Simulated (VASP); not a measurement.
# HfRu (Pm-3m) in VASP: a series of runs

HfRu is run at these levels: r2SCAN; tasks: relaxation of cell and atoms.

Everything below comes from runs of VASP 6.6.1. Logs are shortened: lines on timing, memory, paths and dates and some standing lists are left out, and cuts for length are marked.

## (1) The cell of the first run

The structure is cubic, space group Pm-3m (No. 221). The conventional cell has a = 3.230 Å, b = 3.230 Å, c = 3.230 Å, α = 90.00°, β = 90.00°, γ = 90.00°. Within 3.7 Å of Hf (site symmetry m-3m) lie 8 Ru at 2.80 Å and 6 Hf at 3.23 Å. Within 3.7 Å of Ru (site symmetry m-3m) lie 8 Hf at 2.80 Å and 6 Ru at 3.23 Å.

## (2) Relaxation of cell and atoms, r2SCAN

The input, POSCAR:

```
HfRu
1.0
    3.2300000000      0.0000000000      0.0000000000
    0.0000000000      3.2300000000      0.0000000000
    0.0000000000      0.0000000000      3.2300000000
Hf Ru
1 1
Direct
    0.0000000000      0.0000000000      0.0000000000
    0.5000000000      0.5000000000      0.5000000000
```

The input, INCAR.step1:

```
SYSTEM = HfRu
PREC = Accurate ; ENCUT = 600
ISMEAR = 1 ; SIGMA = 0.05
LREAL = .FALSE. ; LASPH = .TRUE.
NELM = 80 ; GGA = PE
ALGO = Normal ; EDIFF = 1E-4
LWAVE = .TRUE. ; LCHARG = .FALSE.
```

The input, INCAR.step2:

```
SYSTEM = HfRu
PREC = Accurate ; ENCUT = 600
EDIFF = 1E-7 ; ISMEAR = 1
SIGMA = 0.05 ; LREAL = .FALSE.
LASPH = .TRUE. ; NELM = 80
ALGO = Normal ; ISIF = 3
LWAVE = .FALSE. ; LCHARG = .FALSE.
METAGGA = R2SCAN ; LMIXTAU = .TRUE.
IBRION = 2 ; NSW = 80
EDIFFG = -0.01 ; ISTART = 1
```

The input, KPOINTS:

```
Automatic mesh
0
G
  7 7 7
  0 0 0
```

Potentials or basis: VASP PAW PBE potentials, release 64 (Hf_pv, Ru_pv).

Command:

```sh
$ cat potpaw_PBE.64/Hf_pv/POTCAR potpaw_PBE.64/Ru_pv/POTCAR > POTCAR
$ cp INCAR.step1 INCAR
$ mpirun -np 1 vasp_std > vasp.out
$ cp INCAR.step2 INCAR
$ mpirun -np 1 vasp_std > vasp.out
```

OUTCAR:

```text
SYSTEM = HfRu
   PREC = Accurate
   ENCUT = 600
   EDIFF = 1E-7
   ISMEAR = 1
   LREAL = .FALSE.
   LASPH = .TRUE.
   NELM = 80
   ISIF = 3
   METAGGA = R2SCAN
   IBRION = 2
   NSW = 80
   EDIFFG = -0.01
   ISTART = 1

 ion  position               nearest neighbor table
   1  0.000  0.000  0.000-   2 2.80   2 2.80   2 2.80   2 2.80   2 2.80   2 2.80   2 2.80   2 2.80

   2  0.500  0.500  0.500-   1 2.80   1 2.80   1 2.80   1 2.80   1 2.80   1 2.80   1 2.80   1 2.80

  LATTYP: Found a simple cubic cell.
 ALAT       =     3.2300000000

  Lattice vectors:

 A1 = (   3.2300000000,   0.0000000000,   0.0000000000)
 A2 = (   0.0000000000,   3.2300000000,   0.0000000000)
 A3 = (   0.0000000000,   0.0000000000,   3.2300000000)

Analysis of symmetry for initial positions (statically):
=====================================================================
 Subroutine PRICEL returns:
 Original cell was already a primitive cell.

 Routine SETGRP: Setting up the symmetry group for a
 simple cubic supercell.

 Subroutine GETGRP returns: Found 48 space group operations
 (whereof 48 operations were pure point group operations)
 out of a pool of 48 trial point group operations.

The static configuration has the point symmetry O_h .

Analysis of symmetry for dynamics (positions and initial velocities):
=====================================================================
 Subroutine PRICEL returns:
 Original cell was already a primitive cell.

 Routine SETGRP: Setting up the symmetry group for a
 simple cubic supercell.

 Subroutine GETGRP returns: Found 48 space group operations
 (whereof 48 operations were pure point group operations)
 out of a pool of 48 trial point group operations.

The dynamic configuration has the point symmetry O_h .

 Subroutine INISYM returns: Found 48 space group operations
 (whereof 48 operations are pure point group operations),
 and found     1 'primitive' translations

----------------------------------------------------------------------------------------

                                     Primitive cell

  volume of cell :      33.6983

  direct lattice vectors                    reciprocal lattice vectors
     3.230000000  0.000000000  0.000000000     0.309597523  0.000000000  0.000000000
     0.000000000  3.230000000  0.000000000     0.000000000  0.309597523  0.000000000
     0.000000000  0.000000000  3.230000000     0.000000000  0.000000000  0.309597523

  length of vectors
     3.230000000  3.230000000  3.230000000     0.309597523  0.309597523  0.309597523

  position of ions in fractional coordinates (direct lattice)
     0.000000000  0.000000000  0.000000000
     0.500000000  0.500000000  0.500000000

  ion indices of the primitive-cell ions
   primitive index   ion index
                 1           1
                 2           2

----------------------------------------------------------------------------------------

 KPOINTS: Automatic mesh

Automatic generation of k-mesh.
 Grid dimensions read from file:
 generate k-points for:    7    7    7

 Generating k-lattice:

  Cartesian coordinates                     Fractional coordinates (reciprocal lattice)
     0.044228218  0.000000000  0.000000000     0.142857143  0.000000000  0.000000000
     0.000000000  0.044228218  0.000000000     0.000000000  0.142857143  0.000000000
     0.000000000  0.000000000  0.044228218     0.000000000  0.000000000  0.142857143

  Length of vectors
     0.044228218  0.044228218  0.044228218

  Shift w.r.t. Gamma in fractional coordinates (k-lattice)
     0.000000000  0.000000000  0.000000000

 Subroutine IBZKPT returns following result:
 ===========================================

 Found     20 irreducible k-points:

 Following reciprocal coordinates:
            Coordinates               Weight
  0.000000  0.000000  0.000000      1.000000
  0.142857  0.000000  0.000000      6.000000
  0.285714  0.000000  0.000000      6.000000
  0.428571  0.000000  0.000000      6.000000
  0.142857  0.142857  0.000000     12.000000
  0.285714  0.142857  0.000000     24.000000
[... 12 lines left out ...]
  0.428571  0.428571  0.285714     24.000000
  0.428571  0.428571  0.428571      8.000000
   k-points           NKPTS =     20   k-points in BZ     NKDIM =     20   number of bands    NBANDS=     16
   number of dos      NEDOS =    301   number of ions     NIONS =      2
   total plane-waves  NPLWV =  21952
   dimension x,y,z NGX =    28 NGY =   28 NGZ =   28
   dimension x,y,z NGXF=    56 NGYF=   56 NGZF=   56
   ions per type =               1   1
   NGX,Y,Z   is equivalent  to a cutoff of  14.41, 14.41, 14.41 a.u.
   NGXF,Y,Z  is equivalent  to a cutoff of  28.82, 28.82, 28.82 a.u.
 SYSTEM =  HfRu
   PREC   = accura    normal or accurate (medium, high low for compatibility)
   ISTART =      1    job   : 0-new  1-cont  2-samecut
   ICHARG =      0    charge: 1-file 2-atom 10-const
   ISPIN  =      1    spin polarized calculation?
   LNONCOLLINEAR =      F non collinear calculations
   LSORBIT =      F    spin-orbit coupling
   LASPH  =      T    aspherical Exc in radial PAW
   ENCUT  =  600.0 eV  44.10 Ry    6.64 a.u.   6.45  6.45  6.45*2*pi/ulx,y,z
   NELM   =     80;   NELMIN=  2; NELMDL=  0     # of ELM steps
   EDIFF  = 0.1E-06   stopping-criterion for ELM
   LREAL  =      F    real-space projection
   EDIFFG = -.1E-01   stopping-criterion for IOM
   NSW    =     80    number of steps for IOM
   IBRION =      2    ionic relax: 0-MD 1-quasi-New 2-CG
   NFREE  =      1    steps in history (QN), initial steepest desc. (CG)
   ISIF   =      3    stress and relaxation
   ISYM   =      2    0-nonsym 1-usesym 2-fastsym
   POTIM  = 0.5000    time-step for ionic-motion
   TEBEG  =    0.0;   TEEND  =   0.0 temperature during run
   PSTRESS=    0.0 pullay stress
   NELECT =      24.0000    total number of electrons
   NUPDOWN=      -1.0000    fix difference up-down
   EMIN   =  10.00;   EMAX   =-10.00  energy-range for DOS
   EFERMI =   0.00;   METHOD = LEGACY
   ISMEAR =     1;   SIGMA  =   0.05  broadening in eV -4-tet -1-fermi 0-gaus
   EFERMI_NEDOS =   21; number of points for ismear=-14 and -15
   IALGO  =     38    algorithm
   IMIX   =      4    mixing-type and parameters
     AMIX     =   0.40;   BMIX     =  1.00
     AMIX_MAG =   1.60;   BMIX_MAG =  1.00
  volume/ion in A,a.u.               =      16.85       113.70
  Fermi-wavevector in a.u.,A,eV,Ry     =   1.461984  2.762750 29.081068  2.137398
  Thomas-Fermi vector in A             =   2.578251
   LORBIT       =      0    0 simple, 1 ext, 2 COOP (PROOUT), +10 PAW based schemes
   METAGGA = R2SCAN    functional components
   LHFCALC =     F    Hartree Fock is set to
   AEXX    =    0.0000 exact exchange contribution
   IVDW    =     0    specifies the selected vdW correction
   LEPSILON=     F    determine dielectric tensor
   LRPA    =     F    only Hartree local field effects (RPA)
 conjugate gradient relaxation of ions
 non-spin polarized calculation
 Methfessel and Paxton  Order N= 1 SIGMA  =   0.05
  energy-cutoff  :      600.00
  volume of cell :       33.70
 maximum number of plane-waves:      1141
 NGX is ok and might be reduce to    28
   NGX = 13   NGY = 13   NGZ = 13

--------------------------------------- Ionic step        1  -------------------------------------------

 number of electron      24.0000003 magnetization

 Free energy of the ion-electron system (eV)
  ---------------------------------------------------
  ext. energy  EPLUGINS =         0.00000000
  ---------------------------------------------------
  free energy    TOTEN  =       -72.39351420 eV

  energy without entropy =      -72.39302074  energy(sigma->0) =      -72.39334972

------------------------ aborting loop because EDIFF is reached ----------------------------------------

  FORCE on cell =-STRESS in cart. coord.  units (eV):
  Direction    XX          YY          ZZ          XY          YZ          ZX
  --------------------------------------------------------------------------------------
  -------------------------------------------------------------------------------------
  Total       -0.1102047     -0.1102047     -0.1102047     -0.0000000      0.0000000     -0.0000000
  in kB       -5.2396623     -5.2396623     -5.2396623     -0.0000000      0.0000000     -0.0000000
  external PRESSURE =      -5.2396623 kB  Pullay stress =       0.0000000 kB

 VOLUME and BASIS-vectors are now :
 -----------------------------------------------------------------------------
  energy-cutoff  :      600.00
  volume of cell :       33.70
      direct lattice vectors                 reciprocal lattice vectors
     3.230000000  0.000000000  0.000000000     0.309597523  0.000000000  0.000000000
     0.000000000  3.230000000  0.000000000     0.000000000  0.309597523  0.000000000
     0.000000000  0.000000000  3.230000000     0.000000000  0.000000000  0.309597523
[... 37 lines left out ...]
 POSITION                                       TOTAL-FORCE (eV/Angst)
 -----------------------------------------------------------------------------------
      0.00000      0.00000      0.00000         0.000000      0.000000     -0.000000
      1.61071      1.61071      1.61071        -0.000000      0.000000      0.000000
 -----------------------------------------------------------------------------------
    total drift:                                0.000000      0.000000      0.000000

  FREE ENERGIE OF THE ION-ELECTRON SYSTEM (eV)
  ---------------------------------------------------
  free  energy   TOTEN  =       -72.3928883934 eV

  energy  without entropy=      -72.3923949676  energy(sigma->0) =      -72.39272392

--------------------------------------- Ionic step        3  -------------------------------------------

 number of electron      24.0000003 magnetization

 Free energy of the ion-electron system (eV)
  ---------------------------------------------------
  ext. energy  EPLUGINS =         0.00000000
  ---------------------------------------------------
  free energy    TOTEN  =       -72.39363134 eV

  energy without entropy =      -72.39313788  energy(sigma->0) =      -72.39346685

 E-fermi :   8.5667     XC(G=0): -13.8223

 val. band max:        8.5667342788   @ k =   0.4286   0.4286   0.0000
 cond. band min:       8.7698476540   @ k =   0.4286   0.1429   0.0000
 fundamental gap:      0.2031133752
 Fermi energy:         8.5667342874

 k-point     1 :       0.0000    0.0000    0.0000
  band No.  band energies     occupation
      1     -35.4572      2.00000
      2     -35.4572      2.00000
      3     -35.4572      2.00000
      4     -23.1641      2.00000
      5     -23.1641      2.00000
      6     -23.1641      2.00000
[... 8 lines left out ...]
     15      14.4693      0.00000
     16      14.4693      0.00000
[... 381 lines left out ...]
 POSITION                                       TOTAL-FORCE (eV/Angst)
 -----------------------------------------------------------------------------------
      0.00000      0.00000      0.00000         0.000000      0.000000      0.000000
      1.61380      1.61380      1.61380        -0.000000      0.000000      0.000000
 -----------------------------------------------------------------------------------
    total drift:                                0.000000      0.000000      0.000000

  FREE ENERGIE OF THE ION-ELECTRON SYSTEM (eV)
  ---------------------------------------------------
  free  energy   TOTEN  =       -72.3936313409 eV

  energy  without entropy=      -72.3931378828  energy(sigma->0) =      -72.39346685

 reached required accuracy - stopping structural energy minimisation
```

Run time: 93 s. Hardware: 1 thread of Intel Xeon Platinum 8559C (Emerald Rapids), shared host; peak memory 0.17 GiB.

What came out:

| Property | Result |
| --- | --- |
| Free energy | -72.3936 eV |
| Relaxed volume | 16.81 Å³/atom |
| Relaxed cell | a = 3.228 Å, b = 3.228 Å, c = 3.228 Å, α = 90.00°, β = 90.00°, γ = 90.00° |
| Space group after relaxing (to 0.1 Å) | Pm-3m (No. 221) |
| Energy gained by relaxing | 0.1 meV/atom |
| Ionic steps | 3 |
| Pressure after relaxing | 0.0 GPa |
| Band gap on the k mesh | zero (bands 12 and 13 overlap by 0.65 eV) |

Step by step:
```tsv
step	energy change (eV)	largest force (eV/Å)	pressure (GPa)	volume (Å³)
1	0.0000	0.0000	-0.52	33.70
2	0.0006	0.0000	1.22	33.43
3	-0.0001	0.0000	-0.04	33.62
```

Final structure:
```cif
data_structure
_symmetry_space_group_name_H-M 'P 1'
_symmetry_Int_Tables_number 1
_cell_length_a 3.2276
_cell_length_b 3.2276
_cell_length_c 3.2276
_cell_angle_alpha 90.000
_cell_angle_beta 90.000
_cell_angle_gamma 90.000
_cell_volume 33.62
loop_
_atom_site_label
_atom_site_type_symbol
_atom_site_fract_x
_atom_site_fract_y
_atom_site_fract_z
_atom_site_occupancy
Hf1 Hf 0.00000 0.00000 0.00000 1
Ru1 Ru 0.50000 0.50000 0.50000 1
```

Levels at points of the mesh, in eV from the Fermi level:
```tsv
k point	band 9	band 10	band 11	band 12	band 13	band 14	band 15	band 16
(0.00, 0.00, 0.00)	-5.16	-1.79	-1.79	-1.79	2.32	2.32	5.90	5.90
```

Caveat: the PAW data sets were made with another functional, which shifts forces and pressure a little; spin-orbit coupling is left out, which moves the levels of the heavy elements.

## (3) Relaxation of cell and atoms, r2SCAN, target pressure 20 GPa, at which the enthalpy is minimised

POSCAR is that of step 2.

The input, INCAR.step1:

```
SYSTEM = HfRu
  ALGO = Normal
  EDIFF = 1E-4
  ENCUT = 600
  GGA = PE
  ISMEAR = 1
  LASPH = .TRUE.
  LCHARG = .FALSE.
  LREAL = .FALSE.
  LWAVE = .TRUE.
  NELM = 60
  PREC = Accurate
  SIGMA = 0.05
```

The input, INCAR.step2:

```
SYSTEM = HfRu
  ALGO = Normal
  EDIFF = 1E-6
  EDIFFG = -0.01
  ENCUT = 600
  IBRION = 2
  ISIF = 3
  ISMEAR = 1
  ISTART = 1
  LASPH = .TRUE.
  LCHARG = .FALSE.
  LMIXTAU = .TRUE.
  LREAL = .FALSE.
  LWAVE = .FALSE.
  METAGGA = R2SCAN
  NELM = 60
  NSW = 80
  PREC = Accurate
  PSTRESS = 200.0
  SIGMA = 0.05
```

The input, KPOINTS:

```
k-points
0
G
  7 7 7
  0 0 0
```

Potentials or basis: VASP PAW PBE potentials, release 64 (Hf_pv, Ru_pv).

Command:

```sh
$ cat potpaw_PBE.64/Hf_pv/POTCAR potpaw_PBE.64/Ru_pv/POTCAR > POTCAR
$ cp INCAR.step1 INCAR
$ mpirun -np 1 vasp_std > vasp.out
$ cp INCAR.step2 INCAR
$ mpirun -np 1 vasp_std > vasp.out
```

Wall time 2.4 min (1 thread of Intel Xeon Platinum 8559C (Emerald Rapids), shared host); peak memory 0.18 GiB.

It converged, with:

```yaml
Free_energy: -72.2397 eV
Relaxed_volume: 15.51 Å³/atom
Relaxed_cell: a = 3.142 Å, b = 3.142 Å, c = 3.142 Å, α = 90.00°, β = 90.00°, γ = 90.00°
Space_group_after_relaxing_to_0.1_Å: Pm-3m (No. 221)
Energy_change_on_relaxing_the_run_minimises_the_enthalpy: +76.9 meV/atom
Ionic_steps: 5
Pressure_after_relaxing: 20.0 GPa
Band_gap_on_the_k_mesh: zero (bands 12 and 13 overlap by 1.08 eV)
```

Step by step:
```
step  energy change (eV)  largest force (eV/Å)  pressure (GPa)  volume (Å³)
   1              0.0000                0.0000           -0.57        33.70
   2              2.9691                0.0000          134.00        24.21
   3              0.1266                0.0000           17.87        31.24
   4              0.1475                0.0000           19.53        31.06
   5              0.1538                0.0000           20.04        31.01
```

Final structure:
```
CELL_PARAMETERS angstrom
3.14177 0.00000 0.00000
0.00000 3.14177 0.00000
0.00000 0.00000 3.14177
ATOMIC_POSITIONS crystal
Hf 0.00000 0.00000 0.00000
Ru 0.50000 0.50000 0.50000
```

Levels at points of the mesh, in eV from the Fermi level:
| k point | band 8 | band 9 | band 10 | band 11 | band 12 | band 13 | band 14 | band 15 | band 16 |
| --- | --- | --- | --- | --- | --- | --- | --- | --- | --- |
| (0.00, 0.00, 0.00) | -5.84 | -5.84 | -2.03 | -2.03 | -2.03 | 2.42 | 2.42 | 6.40 | 6.40 |

Caveat: the cell is relaxed towards a set pressure, so the run minimises the enthalpy, not the energy; the PAW data sets were made with another functional, which shifts forces and pressure a little; spin-orbit coupling is left out, which moves the levels of the heavy elements.

[end of part 1 of 2]
